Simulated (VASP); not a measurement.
Consider the following.

```
BiB
1.0
    3.62978     0.00000     0.00000
   -1.81489     3.14348     0.00000
    0.00000     0.00000     5.99204
B Bi
2 2
Cartesian
  0.00000   2.09566   0.00432
  1.81489   1.04783   3.00034
  0.00000   2.09566   2.24270
  1.81489   1.04783   5.23871
```

Level of theory: PBEsol GGA, VASP's PBE PAW potentials (set 64) (plane waves; VASP 6.6.1). Settings: 620 eV cut-off, 7×7×4 Γ-centred mesh, Gaussian smearing of 0.050 eV, potentials B Bi_d.

Energy and stress use the plane-wave basis of the starting cell.

**Question.** The ions, cell shape and volume at an external pressure of 30.0 GPa are relaxed. What does this cell relax into?

**Answer.** 
```
BiB
1.0
    3.56168     0.00000     0.00000
   -1.78084     3.08451     0.00000
    0.00000     0.00000     5.89264
B Bi
2 2
Direct
  0.33333   0.66667   0.00121
  0.66667   0.33333   0.50121
  0.33333   0.66667   0.37379
  0.66667   0.33333   0.87379
```
Space group P6_3mc (186), at a tolerance of 0.03 Å.

**Question.** How do energy and volume change from the first to the last step?

**Answer.** The energy (σ→0) changes by +140.6 meV/atom and the volume by -5.3 %, in 8 ionic steps.

The structure was generated: BBi was put into the wurtzite type (P6_3mc), which need not be its known phase. This run relaxes it under an external pressure of 30 GPa. Symmetry was kept, so distortions that lower it aren't found.
